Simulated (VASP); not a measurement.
The cell holds one SnO (litharge) monolayer, with vacuum along c. Ionisation potential and electron affinity count from the cell's own band edges, surface states included. HSE06 is taken at the same geometry.

```
CELL_PARAMETERS angstrom
      3.85337     0.00000     0.00000
      0.00000     3.85337     0.00000
      0.00000     0.00000    19.19523
ATOMIC_POSITIONS crystal
  Sn 0.50000 0.00000 0.43862
  Sn 0.00000 0.50000 0.56138
  O  0.50000 0.50000 0.50000
  O  0.00000 0.00000 0.50000
```

Computed with PBE GGA, VASP's PBE PAW potentials (set 64) (plane waves; VASP). Settings: 500 eV cut-off, 12×12×1 Γ-centred mesh, Gaussian smearing of 0.050 eV, potentials Sn_d O.

**Question.** Predict its energy to cut it from the bulk, per area, ionisation potential, electron affinity, ionisation potential (HSE06), electron affinity (HSE06), HSE06 gap on the mesh.

**Answer.** 
| Property | Value |
|---|---|
| energy to cut it from the bulk, per area | 9.5 meV/Å² |
| ionisation potential | 5.35 eV |
| electron affinity | 2.35 eV |
| ionisation potential (HSE06) | 5.97 eV |
| electron affinity (HSE06) | 2.03 eV |
| HSE06 gap on the mesh | 3.94 eV |

The sheet is built from SnO (litharge). Plain PBE lacks long-range dispersion, which helps to hold the layers together, so its energy to cut the sheet from the bulk is likely too low.
